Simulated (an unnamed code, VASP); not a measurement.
## Te2Mo (2H-MoTe2 5 layers, 2H (AA')) in two plane-wave programs

Aim: how closely do two programs agree when they are given the same cell, functional and k mesh? Of the first pair: The structure shown is the start of the unnamed-code relaxation below; VASP solves that cell, so the two are compared at the walk's first step.

Main program and level: unnamed code; plane waves, with VASP 6.6.1 beside it; PBE with D3(BJ).

## Step 1: Starting point

The cell holds 15 atoms: 10 Te and 5 Mo. Cell: a = 3.550 Å, b = 3.550 Å, c = 95.171 Å, α = 90.0°, β = 90.0°, γ = 120.0°. Vacuum lies along c.

Coordinates:

```cif
data_structure
_symmetry_space_group_name_H-M 'P 1'
_symmetry_Int_Tables_number 1
_cell_length_a 3.5500
_cell_length_b 3.5500
_cell_length_c 95.1705
_cell_angle_alpha 90.000
_cell_angle_beta 90.000
_cell_angle_gamma 120.000
_cell_volume 1038.70
loop_
_atom_site_label
_atom_site_type_symbol
_atom_site_fract_x
_atom_site_fract_y
_atom_site_fract_z
_atom_site_occupancy
Te1 Te 0.33333 0.66667 0.33151 1
Te2 Te 0.33333 0.66667 0.37117 1
Te3 Te 0.00000 0.00000 0.40584 1
Te4 Te 0.00000 0.00000 0.44550 1
Te5 Te 0.33333 0.66667 0.48017 1
Te6 Te 0.33333 0.66667 0.51983 1
Te7 Te 0.00000 0.00000 0.55450 1
Te8 Te 0.00000 0.00000 0.59416 1
Te9 Te 0.33333 0.66667 0.62883 1
Te10 Te 0.33333 0.66667 0.66849 1
Mo11 Mo 0.00000 0.00000 0.35134 1
Mo12 Mo 0.33333 0.66667 0.42567 1
Mo13 Mo 0.00000 0.00000 0.50000 1
Mo14 Mo 0.33333 0.66667 0.57433 1
Mo15 Mo 0.00000 0.00000 0.64866 1
```

## Step 2: unnamed code: relaxation, PBE with D3(BJ)

The unnamed code runs on its default PAW (the set named soft_2) files.

The two programs are compared at the cell with which this relaxation starts, whose forces are those of its first step.

Contents of input.yaml:

```yaml
crystal:
  lattice:
    - [3.55, 0.0, 0.0]
    - [-1.775, 3.0743901834, 0.0]
    - [0.0, 0.0, 95.1705131568]
  atoms:
    - { symbol: Te, position: [0.3333333333, 0.6666666667, 0.3315102436] }
    - { symbol: Mo, position: [0.0, 0.0, 0.3513383527] }
    - { symbol: Te, position: [0.3333333333, 0.6666666667, 0.3711664618] }
    - { symbol: Te, position: [0.0, 0.0, 0.4058410673] }
    - { symbol: Mo, position: [0.3333333333, 0.6666666667, 0.4256691763] }
    - { symbol: Te, position: [0.0, 0.0, 0.4454972854] }
    - { symbol: Te, position: [0.3333333333, 0.6666666667, 0.4801718909] }
    - { symbol: Mo, position: [0.0, 0.0, 0.5] }
    - { symbol: Te, position: [0.3333333333, 0.6666666667, 0.5198281091] }
    - { symbol: Te, position: [0.0, 0.0, 0.5545027146] }
    - { symbol: Mo, position: [0.3333333333, 0.6666666667, 0.5743308237] }
    - { symbol: Te, position: [0.0, 0.0, 0.5941589327] }
    - { symbol: Te, position: [0.3333333333, 0.6666666667, 0.6288335382] }
    - { symbol: Mo, position: [0.0, 0.0, 0.6486616473] }
    - { symbol: Te, position: [0.3333333333, 0.6666666667, 0.6684897564] }
  periodic: [true, true, false]
kpoints:
  mp_grid: { grid: [12, 12, 1] }
hamiltonian:
  xc: pbe
  dispersion: d3bj
scf:
  occupations: { method: fermi_dirac, width: 0.05 }
  convergence: { dr2_threshold: 1.0e-09 }
relax:
  f_tol: 0.004
  max_steps: 90
  cell: {}
output:
  write_potential: true
  write_density: true
  volumetric_format: npy
```

On the command line:

```
> dft run input.yaml --threads 4 --pin off --max-ram 16384MiB --backend cpu --events-out ev --progress --plain --runs-dir out
```

Numbers of over 12 decimals in the logs are rounded to 6 here.

Log:

```text
Warning: relax.cell: scf.convergence.dr2_threshold = 1e-9 eV is looser than the 8.47492064389e-11 eV advised for a relaxation that steers and ends on the stress (1e-10 eV for each atom of the cell: 15, times the square of relax.cell.stress_2d_tol = 0.05 N/m over 42.1 Å (the atoms' height at the walk's start and 5 Å past either face), 1.188e-2 GPa, over a crystal's default 0.05). What an SCF threshold leaves in a stress goes as its square root, and in the free energy as the threshold itself, and one threshold admits the most on a small cell: [figures from the program's tests cut] Set scf.convergence.dr2_threshold to 8.47492064389e-11 eV or tighter. [rest of the remark cut]
Engine: dft, aarch64-unknown-linux-gnu
Pseudopotentials: kind: paw
Pseudopotential: Te, paw, valence charge 16, recommended cutoff 420 eV (normal), Te.paw
Pseudopotential: Mo, paw, valence charge 14, recommended cutoff 420 eV (normal), Mo.paw
Functional definition: PBE
  parameter kappa = 0.804
  parameter beta = 0.066725
  exchange = pbe_x(kappa = kappa, mu = beta*pi^2/3)
  correlation = pbe_c(beta = beta)
Crystal: 15 atoms, lattice volume = 1038.699 Å³
Basis set: ecut = 420 eV, 20077 PW (Γ), exchange–correlation on 48×48×1280 points (8 copies of the dense FFT grid, shifted against one another)
Bands: 138, of which v1, the nominal top of the filled ones, is band 115 counted from 1 (114 counted from 0)
Symmetry: 12 space group operations
Space group: P-6m2 (ITA 187), of the structure as read, at distance tolerance 1.0e-4 Å
k-points: 19 of 144 (time reversal used)
Non-local potential: Te, projectors of the file, l = 0: 2, l = 1: 2, l = 2: 2, l = 3: 2
Non-local potential: Mo, projectors of the file, l = 0: 3, l = 1: 2, l = 2: 2, l = 3: 1
PAW form: soft (Blöchl's): semilocal exchange-correlation on the pseudo side does not see the compensation charge
PAW one-centre angular grid: Te, 590 points (default); XC on 64 Gauss nodes
PAW one-centre angular grid: Mo, 590 points (default); XC on 64 Gauss nodes
Initial density: superposition of atomic densities (neutral atoms: chi_scale 0, normalization atom), corrected by the library's trained network
Initial wavefunctions: pseudopotential atomic-orbital guess
Functional: x = pbe(κ = 0.804, μ = 0.219515), c = pbe(β = 0.066725)
SCF iter   1: F=—  HF=-94590.562430 eV  |F-HF|=—  |Δ(HF+E_count)|=         —  Δρ=2.70e-3  dr2=1.59e-1  ethr=1.77e-3  ⟨swp⟩=12.2  Hψ=15083  notcnv=0  defer=26
preconditioner: auto → Resta (q_TF=auto, 2.122 Å⁻¹)  ε∞=3.6  [insulator: Δε(μ)=0.687 eV  Ē_g=6.834 eV  σ=0.050 eV  W_gap=1.00  n_scr=166 (ndim 8)  ℏωp=10.9 eV  f_vac=0.623  D(μ)=0.01/eV (n_scr^D=0)  ε∞_Penn≈3.6  vacuum switching on, ρ_ref=3.4e-3 e/Å³]
SCF iter   2: F=—  HF=-94590.587665 eV  |F-HF|=—  |Δ(HF+E_count)|=   2.52e-2  Δρ=1.82e-3  dr2=2.54e-1  ethr=6.91e-5  ⟨swp⟩=3.5  Hψ=5230  notcnv=0  defer=127
SCF iter   3: F=—  HF=-94590.576401 eV  |F-HF|=—  |Δ(HF+E_count)|=   1.13e-2  Δρ=1.15e-3  dr2=1.57e-2  ethr=6.91e-5  ⟨swp⟩=3.3  Hψ=4302  notcnv=0  defer=120
SCF iter   4: F=—  HF=-94590.584481 eV  |F-HF|=—  |Δ(HF+E_count)|=   8.08e-3  Δρ=7.04e-4  dr2=3.81e-2  ethr=6.83e-6  ⟨swp⟩=3.1  Hψ=4521  notcnv=0  defer=115
SCF iter   5: F=—  HF=-94590.582131 eV  |F-HF|=—  |Δ(HF+E_count)|=   2.35e-3  Δρ=8.97e-5  dr2=2.55e-4  ethr=6.83e-6  ⟨swp⟩=2.7  Hψ=3375  notcnv=0  defer=115
SCF iter   6: F=—  HF=-94590.582144 eV  |F-HF|=—  |Δ(HF+E_count)|=   1.30e-5  Δρ=5.64e-5  dr2=1.04e-4  ethr=1.11e-7  ⟨swp⟩=4.1  Hψ=5327  notcnv=0  defer=116
SCF iter   7: F=—  HF=-94590.582166 eV  |F-HF|=—  |Δ(HF+E_count)|=   2.23e-5  Δρ=4.96e-5  dr2=9.39e-5  ethr=4.50e-8  ⟨swp⟩=2.7  Hψ=3702  notcnv=0  defer=116
SCF iter   8: F=—  HF=-94590.582214 eV  |F-HF|=—  |Δ(HF+E_count)|=   4.80e-5  Δρ=1.66e-5  dr2=1.00e-5  ethr=4.08e-8  ⟨swp⟩=2.3  Hψ=3115  notcnv=0  defer=117
SCF iter   9: F=—  HF=-94590.582535 eV  |F-HF|=—  |Δ(HF+E_count)|=   3.21e-4  Δρ=1.01e-5  dr2=4.60e-6  ethr=4.35e-9  ⟨swp⟩=3.0  Hψ=3831  notcnv=0  defer=117
SCF iter  10: F=—  HF=-94590.582535 eV  |F-HF|=—  |Δ(HF+E_count)|=   1.60e-7  Δρ=2.47e-6  dr2=1.06e-7  ethr=2.00e-9  ⟨swp⟩=2.6  Hψ=3256  notcnv=0  defer=117
SCF iter  11: F=—  HF=-94590.582535 eV  |F-HF|=—  |Δ(HF+E_count)|=   7.24e-8  Δρ=1.67e-6  dr2=1.06e-7  ethr=4.62e-11  ⟨swp⟩=4.0  Hψ=5262  notcnv=0  defer=117
[...]
E_ewald      = 2792468.074413
  E_disp       = -7.828994  (pairwise vdW)
  E_smearing   = -0.000128  (= −TS)
  E_closure    = -0.000000  (closes the sum)
  Σ components = -94591.174294   (vs F -94591.174294, Δ=0.00e0)
--- Forces (eV/Å), atoms counted from 1 ---
  atom   1  Te     0.00000000    -0.00000000    -0.00010266
  atom   2  Mo     0.00000000     0.00000000     0.00045921
  atom   3  Te    -0.00000000    -0.00000000     0.00004290
  atom   4  Te     0.00000000     0.00000000    -0.00069640
  atom   5  Mo     0.00000000    -0.00000000    -0.00027694
  atom   6  Te     0.00000000     0.00000000     0.00055406
  atom   7  Te    -0.00000000    -0.00000000    -0.00123804
  atom   8  Mo     0.00000000     0.00000000     0.00000000
  atom   9  Te    -0.00000000    -0.00000000     0.00123804
  atom  10  Te     0.00000000     0.00000000    -0.00055406
  atom  11  Mo     0.00000000    -0.00000000     0.00027694
  atom  12  Te     0.00000000     0.00000000     0.00069640
  atom  13  Te    -0.00000000    -0.00000000    -0.00004290
  atom  14  Mo     0.00000000     0.00000000    -0.00045921
  atom  15  Te     0.00000000    -0.00000000     0.00010266
  max |Σ_I F_I| component: 2.08e-17 eV/Å
--- 2D stress c σ (N/m, compression-positive) ---
        0.010882       0.000000      -0.000000
       -0.000000       0.010882       0.000000
       -0.000000       0.000000       0.000000
  P = ½ c Tr σ = 0.0109 N/m
--- Band table (eV; the first three rows and the last of 19) ---
  k-point 0: bands = [... 111 lower, -4.7595, -4.6958, -4.6528, -4.6307, -1.7550, -1.7550, -1.7346, -1.7346, ... 19 higher]
  k-point 1: bands = [... 111 lower, -4.7352, -4.7225, -4.6999, -4.6712, -2.1196, -2.1085, -2.0856, -2.0504, ... 19 higher]
  k-point 2: bands = [... 111 lower, -5.1147, -5.0822, -5.0202, -4.9395, -2.8424, -2.8046, -2.7320, -2.6582, ... 19 higher]
  k-point 18: bands = [... 111 lower, -4.9482, -4.8746, -4.7922, -4.7297, -3.6344, -3.6335, -3.6283, -3.6225, ... 19 higher]
  the weakly bound empty levels are not read free of the cell's end (no_gap_told)
--- Relaxed structure (9 steps of the walk, 7 accepted, 1 SCFs on fresh bases) ---
  F+E_penalty+E_count = -94591.17429395 eV   max|allowed force component| = 1.238e-3 eV/Å   (the final SCF, on the basis selected at the relaxed cell)
  cell:  # Å, volume = 1008.5636 Å³
    - [3.498123, 0.0, 0]
    - [-1.749062, 3.029464, 0]
    - [0, 0, 95.1705131568]
  atoms:
    - { symbol: Te, position: [0.333333, 0.666667, 0.336965] }
    - { symbol: Mo, position: [-2.3410552524272692e-18, -2.0395208157718862e-17, 0.356058] }
    - { symbol: Te, position: [0.333333, 0.666667, 0.375172] }
    - { symbol: Te, position: [-1.5475491398777107e-18, -2.0395208157718865e-17, 0.408961] }
    - { symbol: Mo, position: [0.333333, 0.666667, 0.428048] }
    - { symbol: Te, position: [-8.131255513433138e-19, -2.0395208157718865e-17, 0.447136] }
    - { symbol: Te, position: [0.333333, 0.666667, 0.480913] }
    - { symbol: Mo, position: [0, -2.0395208157718856e-17, 0.5] }
    - { symbol: Te, position: [0.333333, 0.666667, 0.519087] }
    - { symbol: Te, position: [8.131255513433061e-19, -2.0395208157718865e-17, 0.552864] }
    - { symbol: Mo, position: [0.333333, 0.666667, 0.571952] }
    - { symbol: Te, position: [1.5475491398777061e-18, -2.0395208157718865e-17, 0.591039] }
    - { symbol: Te, position: [0.333333, 0.666667, 0.624828] }
    - { symbol: Mo, position: [2.3410552524272785e-18, -2.0395208157718862e-17, 0.643942] }
    - { symbol: Te, position: [0.333333, 0.666667, 0.663035] }
```

It took 26 min on 4 threads of Arm Neoverse V1, shared host; peak memory 3.9 GiB.

[end of part 1 of 2]

[Lines on the potential files, build, host, timing and source positions are cut from VASP's logs without a mark.]

[Logs are printed without paths, hosts, clocks, repeated set-up lines and the standing remarks that a program may print on its own settings, such as how far it seeks lower states.]

[Hosts, paths, dates, database ids (printed as entryN), source tags and the programs' standing remarks are cut or masked in the printed files.]

[VASP runs that did not converge can be left out without a line of their own.]
